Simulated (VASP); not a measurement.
Method: PBE GGA, VASP's PBE PAW potentials (set 64) (plane waves; VASP).

The input files of a VASP run:

File KPOINTS:
```
Automatic mesh
0
Gamma
5 5 5
0 0 0
```

**INCAR**
```
# general
SYSTEM   =  ZrPbO3
PREC     =  Accurate
ENCUT    =  500   # plane-wave cut-off (eV)
LREAL    =  .FALSE.
LASPH    =  .TRUE.   # aspherical one-centre terms

# electronic loop
EDIFF    =  1E-6
NELM     =  100   # most electronic steps
ALGO     =  Normal
LMAXMIX  =  4   # l cut-off of mixed one-centre charges

# smearing
ISMEAR   =  0   # Gaussian
SIGMA    =  0.05   # width (eV)

# functional
GGA      =  PE

# ions
IBRION   =  2   # conjugate gradients
NSW      =  60   # most ionic steps
ISIF     =  3   # ions, shape and volume
EDIFFG   =  -0.02

# output
LWAVE    =  .FALSE.
LCHARG   =  .FALSE.
```

**POSCAR**
```
ZrPbO3
1.0
  4.1876871520   0.0000000000   0.0000000000
  0.0000000000   4.1876871520   0.0000000000
  0.0000000000   0.0000000000   4.1876871520
Zr Pb O
1 1 3
Cartesian
  0.0000000000   0.0000000000   0.0000000000
  2.0938435760   2.0938435760   2.0938435760
  2.0938435760   0.0000000000   0.0000000000
  0.0000000000   2.0938435760   0.0000000000
  0.0000000000   0.0000000000   2.0938435760
```

POTCAR, in this order: Zr_sv Pb_d O (PBE.64 set). Program: vasp_std.

The run wrote:

OSZICAR:
```
       N       E                     dE             d eps       ncg     rms          rms(c)
DAV:   1     0.534393860213E+03    0.53439E+03   -0.22948E+04   520   0.188E+03
DAV:   2     0.186353230301E+02   -0.51576E+03   -0.50049E+03   588   0.503E+02
DAV:   3    -0.444209853869E+02   -0.63056E+02   -0.59545E+02   650   0.179E+02
DAV:   4    -0.477514925014E+02   -0.33305E+01   -0.33245E+01   856   0.386E+01
DAV:   5    -0.478321208391E+02   -0.80628E-01   -0.80603E-01   756   0.499E+00    0.301E+01
DAV:   6    -0.393978667092E+02    0.84343E+01   -0.53746E+01   648   0.468E+01    0.129E+01
DAV:   7    -0.392557807061E+02    0.14209E+00   -0.39615E+00   728   0.124E+01    0.799E+00
DAV:   8    -0.391996972041E+02    0.56084E-01   -0.41990E-01   756   0.635E+00    0.715E-01
DAV:   9    -0.391950369426E+02    0.46603E-02   -0.95408E-02   772   0.225E+00    0.361E-01
DAV:  10    -0.391957693660E+02   -0.73242E-03   -0.10053E-02   792   0.117E+00    0.163E-01
DAV:  11    -0.391959280921E+02   -0.15873E-03   -0.60365E-04   730   0.231E-01    0.433E-02
DAV:  12    -0.391959191872E+02    0.89049E-05   -0.80988E-05   762   0.799E-02    0.872E-03
DAV:  13    -0.391959205443E+02   -0.13570E-05   -0.55342E-06   564   0.313E-02    0.618E-03
DAV:  14    -0.391959196797E+02    0.86460E-06   -0.14784E-06   412   0.153E-02
   1 F= -.39195920E+02 E0= -.39195920E+02  d E =-.391959E+02
```

File OUTCAR:
```
------------------------ aborting loop because EDIFF is reached ----------------------------------------
  FORCE on cell =-STRESS in cart. coord.  units (eV):
  Direction    XX          YY          ZZ          XY          YZ          ZX
  --------------------------------------------------------------------------------------
  Total       -0.0406620     -0.0406620     -0.0406620      0.0000000      0.0000000      0.0000000
  in kB       -0.8871092     -0.8871092     -0.8871092      0.0000000      0.0000000      0.0000000
  external PRESSURE =      -0.8871092 kB  Pullay stress =       0.0000000 kB
  volume of cell :       73.44
      direct lattice vectors                 reciprocal lattice vectors
     4.187687152  0.000000000  0.000000000     0.238795298  0.000000000  0.000000000
     0.000000000  4.187687152  0.000000000     0.000000000  0.238795298  0.000000000
     0.000000000  0.000000000  4.187687152     0.000000000  0.000000000  0.238795298
 POSITION                                       TOTAL-FORCE (eV/Angst)
 -----------------------------------------------------------------------------------
      0.00000      0.00000      0.00000         0.000000      0.000000      0.000000
      2.09384      2.09384      2.09384         0.000000      0.000000      0.000000
      2.09384      0.00000      0.00000         0.000000      0.000000      0.000000
      0.00000      2.09384      0.00000         0.000000      0.000000      0.000000
      0.00000      0.00000      2.09384         0.000000      0.000000      0.000000
 -----------------------------------------------------------------------------------
    total drift:                                0.000000      0.000000     -0.000000
  FREE ENERGIE OF THE ION-ELECTRON SYSTEM (eV)
  ---------------------------------------------------
  free  energy   TOTEN  =       -39.1959196797 eV

  energy  without entropy=      -39.1959196797  energy(sigma->0) =      -39.19591968

 reached required accuracy - stopping structural energy minimisation
```
(Selected blocks of OUTCAR.)

The structure comes from a computed database's ZrPbO3 entry (Pm-3m); how it stands against other phases isn't given here. It was relaxed first. The start is the result of an earlier pass.
